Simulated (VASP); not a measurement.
# CaMg3 (Pm-3m) in VASP: a series of runs

Runs on CaMg3. Level: PBEsol. Tasks: relaxation of cell and atoms.

All numbers are computed with VASP 6.6.1; they aren't measurements. Logs are shortened: lines on timing, memory, paths and dates and some standing lists are left out, and cuts for length are marked.

## (1) The cell of the first run

Symmetry: Pm-3m, No. 221, cubic system. The conventional cell has a = 4.660 Å, b = 4.660 Å, c = 4.660 Å, α = 90.00°, β = 90.00°, γ = 90.00°. Within 4.3 Å of Ca (site symmetry m-3m) lie 12 Mg at 3.30 Å. Within 4.3 Å of Mg (site symmetry 4/mmm) lie 4 Ca at 3.30 Å and 8 Mg at 3.30 Å.

## (2) Relaxation of cell and atoms, PBEsol

File INCAR:

```
SYSTEM = CaMg3
ALGO = Normal ; EDIFF = 1E-6
EDIFFG = -0.01 ; ENCUT = 600
GGA = PS ; IBRION = 2
ISIF = 3 ; ISMEAR = 1
LASPH = .True. ; LCHARG = .False.
LREAL = .False. ; LWAVE = .False.
NELM = 80 ; NSW = 60
PREC = Accurate ; SIGMA = 0.05
```

File KPOINTS:

```
k-points
0
Gamma
  5 5 5
  0 0 0
```

File POSCAR:

```
CaMg3
1.0
    4.6600000000      0.0000000000      0.0000000000
    0.0000000000      4.6600000000      0.0000000000
    0.0000000000      0.0000000000      4.6600000000
Ca Mg
1 3
Direct
    0.0000000000      0.0000000000      0.0000000000
    0.0000000000      0.5000000000      0.5000000000
    0.5000000000      0.0000000000      0.5000000000
    0.5000000000      0.5000000000      0.0000000000
```

Potentials or basis: VASP PAW PBE potentials, release 64 (Ca_sv, Mg).

Run with:

```bash
$ cat potpaw_PBE.64/Ca_sv/POTCAR potpaw_PBE.64/Mg/POTCAR > POTCAR
$ mpirun -np 1 vasp_std > vasp.out
```

OUTCAR:

```text
SYSTEM = CaMg3
   EDIFF = 1E-6
   EDIFFG = -0.01
   ENCUT = 600
   GGA = PS
   IBRION = 2
   ISIF = 3
   ISMEAR = 1
   LASPH = .True.
   LREAL = .False.
   NELM = 80
   NSW = 60
   PREC = Accurate

 ion  position               nearest neighbor table
   1  0.000  0.000  0.000-   2 3.30   3 3.30   4 3.30   2 3.30   3 3.30   2 3.30   4 3.30   2 3.30
                             3 3.30   4 3.30   3 3.30   4 3.30
   2  0.000  0.500  0.500-   1 3.30   3 3.30   4 3.30   1 3.30   4 3.30   1 3.30   3 3.30   1 3.30
                             3 3.30   4 3.30   4 3.30   3 3.30
   3  0.500  0.000  0.500-   1 3.30   2 3.30   4 3.30   1 3.30   4 3.30   2 3.30   4 3.30   4 3.30
                             1 3.30   2 3.30   1 3.30   2 3.30
   4  0.500  0.500  0.000-   1 3.30   2 3.30   3 3.30   2 3.30   3 3.30   1 3.30   3 3.30   3 3.30
                             1 3.30   2 3.30   2 3.30   1 3.30

  LATTYP: Found a simple cubic cell.
 ALAT       =     4.6600000000

  Lattice vectors:

 A1 = (   4.6600000000,   0.0000000000,   0.0000000000)
 A2 = (   0.0000000000,   4.6600000000,   0.0000000000)
 A3 = (   0.0000000000,   0.0000000000,   4.6600000000)

Analysis of symmetry for initial positions (statically):
=====================================================================
 Subroutine PRICEL returns:
 Original cell was already a primitive cell.

 Routine SETGRP: Setting up the symmetry group for a
 simple cubic supercell.

 Subroutine GETGRP returns: Found 48 space group operations
 (whereof 48 operations were pure point group operations)
 out of a pool of 48 trial point group operations.

The static configuration has the point symmetry O_h .

Analysis of symmetry for dynamics (positions and initial velocities):
=====================================================================
 Subroutine PRICEL returns:
 Original cell was already a primitive cell.

 Routine SETGRP: Setting up the symmetry group for a
 simple cubic supercell.

 Subroutine GETGRP returns: Found 48 space group operations
 (whereof 48 operations were pure point group operations)
 out of a pool of 48 trial point group operations.

The dynamic configuration has the point symmetry O_h .

 Subroutine INISYM returns: Found 48 space group operations
 (whereof 48 operations are pure point group operations),
 and found     1 'primitive' translations

----------------------------------------------------------------------------------------

                                     Primitive cell

  volume of cell :     101.1947

  direct lattice vectors                    reciprocal lattice vectors
     4.660000000  0.000000000  0.000000000     0.214592275  0.000000000  0.000000000
     0.000000000  4.660000000  0.000000000     0.000000000  0.214592275  0.000000000
     0.000000000  0.000000000  4.660000000     0.000000000  0.000000000  0.214592275

  length of vectors
     4.660000000  4.660000000  4.660000000     0.214592275  0.214592275  0.214592275

  position of ions in fractional coordinates (direct lattice)
     0.000000000  0.000000000  0.000000000
     0.000000000  0.500000000  0.500000000
     0.500000000  0.000000000  0.500000000
     0.500000000  0.500000000  0.000000000

  ion indices of the primitive-cell ions
   primitive index   ion index
                 1           1
                 2           2
                 3           3
                 4           4

----------------------------------------------------------------------------------------

 KPOINTS: k-points

Automatic generation of k-mesh.
 Grid dimensions read from file:
 generate k-points for:    5    5    5

 Generating k-lattice:

  Cartesian coordinates                     Fractional coordinates (reciprocal lattice)
     0.042918455  0.000000000  0.000000000     0.200000000  0.000000000  0.000000000
     0.000000000  0.042918455  0.000000000     0.000000000  0.200000000  0.000000000
     0.000000000  0.000000000  0.042918455     0.000000000  0.000000000  0.200000000

  Length of vectors
     0.042918455  0.042918455  0.042918455

  Shift w.r.t. Gamma in fractional coordinates (k-lattice)
     0.000000000  0.000000000  0.000000000

 Subroutine IBZKPT returns following result:
 ===========================================

 Found     10 irreducible k-points:

 Following reciprocal coordinates:
            Coordinates               Weight
  0.000000  0.000000  0.000000      1.000000
  0.200000  0.000000  0.000000      6.000000
  0.400000  0.000000  0.000000      6.000000
  0.200000  0.200000  0.000000     12.000000
  0.400000  0.200000  0.000000     24.000000
  0.400000  0.400000  0.000000     12.000000
  0.200000  0.200000  0.200000      8.000000
  0.400000  0.200000  0.200000     24.000000
  0.400000  0.400000  0.200000     24.000000
  0.400000  0.400000  0.400000      8.000000
   k-points           NKPTS =     10   k-points in BZ     NKDIM =     10   number of bands    NBANDS=     12
   number of dos      NEDOS =    301   number of ions     NIONS =      4
   total plane-waves  NPLWV =  64000
   dimension x,y,z NGX =    40 NGY =   40 NGZ =   40
   dimension x,y,z NGXF=    80 NGYF=   80 NGZF=   80
   ions per type =               1   3
   NGX,Y,Z   is equivalent  to a cutoff of  14.27, 14.27, 14.27 a.u.
   NGXF,Y,Z  is equivalent  to a cutoff of  28.54, 28.54, 28.54 a.u.
 SYSTEM =  CaMg3
   PREC   = accura    normal or accurate (medium, high low for compatibility)
   ISTART =      0    job   : 0-new  1-cont  2-samecut
   ICHARG =      2    charge: 1-file 2-atom 10-const
   ISPIN  =      1    spin polarized calculation?
   LNONCOLLINEAR =      F non collinear calculations
   LSORBIT =      F    spin-orbit coupling
   LASPH  =      T    aspherical Exc in radial PAW
   ENCUT  =  600.0 eV  44.10 Ry    6.64 a.u.   9.31  9.31  9.31*2*pi/ulx,y,z
   NELM   =     80;   NELMIN=  2; NELMDL= -5     # of ELM steps
   EDIFF  = 0.1E-05   stopping-criterion for ELM
   LREAL  =      F    real-space projection
   EDIFFG = -.1E-01   stopping-criterion for IOM
   NSW    =     60    number of steps for IOM
   IBRION =      2    ionic relax: 0-MD 1-quasi-New 2-CG
   NFREE  =      1    steps in history (QN), initial steepest desc. (CG)
   ISIF   =      3    stress and relaxation
   ISYM   =      2    0-nonsym 1-usesym 2-fastsym
   POTIM  = 0.5000    time-step for ionic-motion
   TEBEG  =    0.0;   TEEND  =   0.0 temperature during run
   PSTRESS=    0.0 pullay stress
   NELECT =      16.0000    total number of electrons
   NUPDOWN=      -1.0000    fix difference up-down
   EMIN   =  10.00;   EMAX   =-10.00  energy-range for DOS
   EFERMI =   0.00;   METHOD = LEGACY
   ISMEAR =     1;   SIGMA  =   0.05  broadening in eV -4-tet -1-fermi 0-gaus
   EFERMI_NEDOS =   21; number of points for ismear=-14 and -15
   IALGO  =     38    algorithm
   IMIX   =      4    mixing-type and parameters
     AMIX     =   0.40;   BMIX     =  1.00
     AMIX_MAG =   1.60;   BMIX_MAG =  1.00
  volume/ion in A,a.u.               =      25.30       170.72
  Fermi-wavevector in a.u.,A,eV,Ry     =   0.885242  1.672866 10.662263  0.783654
  Thomas-Fermi vector in A             =   2.006250
   LORBIT       =      0    0 simple, 1 ext, 2 COOP (PROOUT), +10 PAW based schemes
   GGA     = PS    functional components
   LHFCALC =     F    Hartree Fock is set to
   AEXX    =    0.0000 exact exchange contribution
   IVDW    =     0    specifies the selected vdW correction
   LEPSILON=     F    determine dielectric tensor
   LRPA    =     F    only Hartree local field effects (RPA)
 conjugate gradient relaxation of ions
 non-spin polarized calculation
 Methfessel and Paxton  Order N= 1 SIGMA  =   0.05
  energy-cutoff  :      600.00
  volume of cell :      101.19
 maximum number of plane-waves:      3407
 NGX is ok and might be reduce to    40
   NGX = 19   NGY = 19   NGZ = 19

--------------------------------------- Ionic step        1  -------------------------------------------

 number of electron      16.0000002 magnetization

 Free energy of the ion-electron system (eV)
  ---------------------------------------------------
  ext. energy  EPLUGINS =         0.00000000
  ---------------------------------------------------
  free energy    TOTEN  =        -7.42918257 eV

  energy without entropy =       -7.42757575  energy(sigma->0) =       -7.42864696

------------------------ aborting loop because EDIFF is reached ----------------------------------------

  FORCE on cell =-STRESS in cart. coord.  units (eV):
  Direction    XX          YY          ZZ          XY          YZ          ZX
  --------------------------------------------------------------------------------------
  -------------------------------------------------------------------------------------
  Total        0.9834081      0.9834081      0.9834081      0.0000000      0.0000000     -0.0000000
  in kB       15.5699279     15.5699279     15.5699279      0.0000000      0.0000000     -0.0000000
  external PRESSURE =      15.5699279 kB  Pullay stress =       0.0000000 kB
[... 61 lines left out ...]
  energy  without entropy=       -7.4487293668  energy(sigma->0) =       -7.44983094

--------------------------------------- Ionic step        3  -------------------------------------------

 number of electron      15.9999997 magnetization

 Free energy of the ion-electron system (eV)
  ---------------------------------------------------
  ext. energy  EPLUGINS =         0.00000000
  ---------------------------------------------------
  free energy    TOTEN  =        -7.45160816 eV

  energy without entropy =       -7.44991133  energy(sigma->0) =       -7.45104255

 E-fermi :   2.4109     XC(G=0):  -8.4373

 val. band max:        2.3502940524   @ k =   0.4000   0.4000   0.4000
 cond. band min:       2.4295370288   @ k =   0.4000   0.2000   0.0000
 fundamental gap:      0.0792429764
 Fermi energy:         2.4108552055

 k-point     1 :       0.0000    0.0000    0.0000
  band No.  band energies     occupation
      1     -38.6804      2.00000
      2     -19.7972      2.00000
      3     -19.7972      2.00000
      4     -19.7972      2.00000
      5      -3.6076      2.00000
      6       2.0109      2.00000
      7       2.0109      2.00000
      8       2.6942     -0.00000
      9       2.6942     -0.00000
     10       2.6942     -0.00000
     11       4.5303      0.00000
     12       5.0094      0.00000
[... 164 lines left out ...]
  FREE ENERGIE OF THE ION-ELECTRON SYSTEM (eV)
  ---------------------------------------------------
  free  energy   TOTEN  =        -7.4516081633 eV

  energy  without entropy=       -7.4499113339  energy(sigma->0) =       -7.45104255

 reached required accuracy - stopping structural energy minimisation
```

It took 23 s on 1 thread of Intel Xeon 6975P-C (Granite Rapids), shared host; peak memory 0.24 GiB.

Results:

```
Free energy                           : -7.4516 eV
Relaxed volume                        : 26.51 Å³/atom
Relaxed cell                          : a = 4.733 Å, b = 4.733 Å, c = 4.733 Å, α = 90.00°, β = 90.00°, γ = 90.00°
Space group after relaxing (to 0.1 Å) : Pm-3m (No. 221)
Energy gained by relaxing             : 5.6 meV/atom
Ionic steps                           : 3
Pressure after relaxing               : 0.0 GPa
Band gap on the k mesh                : zero (bands 8 and 9 overlap by 1.01 eV)
```

Step by step:
```tsv
step	energy change (eV)	largest force (eV/Å)	pressure (GPa)	volume (Å³)
1	0.0000	0.0000	1.56	101.19
2	-0.0212	0.0000	0.34	104.84
3	-0.0224	0.0000	-0.01	106.04
```

Final structure:
```cif
data_structure
_symmetry_space_group_name_H-M 'P 1'
_symmetry_Int_Tables_number 1
_cell_length_a 4.7332
_cell_length_b 4.7332
_cell_length_c 4.7332
_cell_angle_alpha 90.000
_cell_angle_beta 90.000
_cell_angle_gamma 90.000
_cell_volume 106.04
loop_
_atom_site_label
_atom_site_type_symbol
_atom_site_fract_x
_atom_site_fract_y
_atom_site_fract_z
_atom_site_occupancy
Ca1 Ca 0.00000 0.00000 0.00000 1
Mg1 Mg 0.00000 0.50000 0.50000 1
Mg2 Mg 0.50000 0.00000 0.50000 1
Mg3 Mg 0.50000 0.50000 0.00000 1
```

Levels at points of the mesh, in eV from the Fermi level:
```csv
k point,band 3,band 4,band 5,band 6,band 7,band 8,band 9,band 10,band 11,band 12
"(0.00, 0.00, 0.00)",-22.21,-22.21,-6.02,-0.40,-0.40,0.28,0.28,0.28,2.12,2.60
```

Caveat: the PAW data sets were made with another functional, which shifts forces and pressure a little.

## (3) Relaxation of cell and atoms, PBEsol

This run uses another cell than the first one, of 26.49 Å³/atom.

File INCAR:

```
SYSTEM = CaMg3
ALGO     = Normal         ! electronic algorithm
EDIFF    = 1E-6           ! SCF threshold, eV
EDIFFG   = -0.01          ! ionic threshold
ENCUT    = 600            ! plane-wave cutoff, eV
GGA      = PS             ! functional
IBRION   = 2              ! ionic algorithm
ISIF     = 3              ! what is computed and relaxed
ISMEAR   = 1              ! smearing method
LASPH    = .True.         ! aspherical terms in the spheres
LCHARG   = .False.        ! write CHGCAR
LREAL    = .False.        ! projectors in reciprocal space
LWAVE    = .False.        ! write WAVECAR
NELM     = 100            ! most SCF steps
NSW      = 60             ! ionic steps
PREC     = Accurate       ! precision mode
SIGMA    = 0.05           ! smearing width, eV
```

KPOINTS is that of step 2.

File POSCAR:

```
CaMg3
1.0
    4.7318134976      0.0000000000      0.0000000000
    0.0000000000      4.7318134976      0.0000000000
    0.0000000000      0.0000000000      4.7318134976
Ca Mg
1 3
Direct
    0.0000000000      0.0000000000      0.0000000000
    0.0000000000      0.5000000000      0.5000000000
    0.5000000000      0.0000000000      0.5000000000
    0.5000000000      0.5000000000      0.0000000000
```

Potentials or basis: VASP PAW PBE potentials, release 64 (Ca_sv, Mg).

Run with:

```bash
$ cat potpaw_PBE.64/Ca_sv/POTCAR potpaw_PBE.64/Mg/POTCAR > POTCAR
$ mpirun -np 1 vasp_std > vasp.out
```

It took 8.7 s on 1 thread of Intel Xeon 6975P-C (Granite Rapids), shared host; peak memory 0.24 GiB.

The run converged. Its results:

| Property | Result |
| --- | --- |
| Free energy | -7.4518 eV |
| Pressure after relaxing | 0.0 GPa |
| Band gap on the k mesh | zero (bands 8 and 9 overlap by 1.01 eV) |

Final structure:
```yaml
crystal:
  lattice:
    - [4.73181, 0.00000, 0.00000]
    - [0.00000, 4.73181, 0.00000]
    - [0.00000, 0.00000, 4.73181]
  atoms:
    - { symbol: Ca, position: [0.00000, 0.00000, 0.00000] }
    - { symbol: Mg, position: [0.00000, 0.50000, 0.50000] }
    - { symbol: Mg, position: [0.50000, 0.00000, 0.50000] }
    - { symbol: Mg, position: [0.50000, 0.50000, 0.00000] }
```

Levels at points of the mesh, in eV from the Fermi level:
| k point | band 4 | band 5 | band 6 | band 7 | band 8 | band 9 | band 10 | band 11 |
| --- | --- | --- | --- | --- | --- | --- | --- | --- |
| (0.00, 0.00, 0.00) | -22.21 | -6.02 | -0.40 | -0.40 | 0.28 | 0.28 | 0.28 | 2.12 |

Caveat: the relaxation stopped at its first step, so nothing moved; the PAW data sets were made with another functional, which shifts forces and pressure a little.
